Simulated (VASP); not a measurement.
Level of theory: r2SCAN meta-GGA, VASP's PBE PAW potentials (set 64) (plane waves; VASP 6.6.1).

VASP input:

### INCAR
```
# general
SYSTEM  = LiCl(110) slab
PREC    = Normal
ENCUT   = 450   # plane-wave cut-off (eV)
LREAL   = .FALSE.
LASPH   = .TRUE.   # aspherical one-centre terms

# electronic loop
EDIFF   = 1E-5
NELM    = 100
NELMIN  = 4
ALGO    = Normal   # blocked Davidson
LMIXTAU = .TRUE.

# smearing
ISMEAR  = 0   # Gaussian
SIGMA   = 0.05

# functional
METAGGA = R2SCAN

# ions
IBRION  = 2   # conjugate gradients
NSW     = 120
ISIF    = 2   # forces and stress, cell fixed
EDIFFG  = -0.03

# output
LWAVE   = .TRUE.
LCHARG  = .FALSE.

# other
LDIPOL  = .TRUE.
IDIPOL  = 3
DIPOL   = 0.5 0.5 0.5
```

POSCAR:
```
LiCl(110) slab
1
    3.6005697807    -0.0000000000    -0.0000000000
   -0.0000000000     5.0919744134     0.0000000000
    0.0000000000     0.0000000000    25.6615568520
Li Cl
6 6
Direct
  0.0000000000   0.0000000000   0.3353830813
  0.5000000000   0.5000000000   0.3893047612
  0.0000000000   0.0000000000   0.4646851185
  0.5000000000   0.5000000000   0.5353148815
  0.0000000000   0.0000000000   0.6106952388
  0.5000000000   0.5000000000   0.6646169187
  0.5000000000   0.0000000000   0.3894094777
  0.0000000000   0.5000000000   0.3207625689
  0.5000000000   0.0000000000   0.5339044096
  0.0000000000   0.5000000000   0.4660955904
  0.5000000000   0.0000000000   0.6792374311
  0.0000000000   0.5000000000   0.6105905223
```

KPOINTS:
```
Automatic mesh
0
Gamma
6 4 1
0 0 0
```

POTCAR, in this order: Li_sv Cl (PBE.64 set). Program: vasp_std.

At this cut-off the stress carries a Pulay error, which pulls relaxed volumes low.

Question: What does the run give for the energy per atom (σ→0), band gap (on the k-mesh)?

Answer: 
energy per atom (σ→0): -6.223 eV/atom
band gap (on the k-mesh): 5.98 eV

OSZICAR:
```
...
DAV:   4    -0.746783562636E+02   -0.14494E-03   -0.15244E-04   792   0.820E-02    0.101E-02
DAV:   5    -0.746782460153E+02    0.11025E-03   -0.76432E-05   890   0.733E-02    0.729E-03
DAV:   6    -0.746783885452E+02   -0.14253E-03   -0.29427E-05   774   0.492E-02    0.215E-03
DAV:   7    -0.746784245328E+02   -0.35988E-04   -0.13716E-05   633   0.342E-02    0.108E-03
DAV:   8    -0.746783708595E+02    0.53673E-04   -0.51146E-06   648   0.192E-02    0.918E-04
DAV:   9    -0.746784103119E+02   -0.39452E-04   -0.52887E-06   610   0.209E-02    0.392E-04
DAV:  10    -0.746784119278E+02   -0.16159E-05   -0.40690E-06   620   0.173E-02
  15 F= -.74678412E+02 E0= -.74678412E+02  d E =-.367479E-02
```

The cell is a thin slab with vacuum, built from LiCl (rock salt): (110) face.
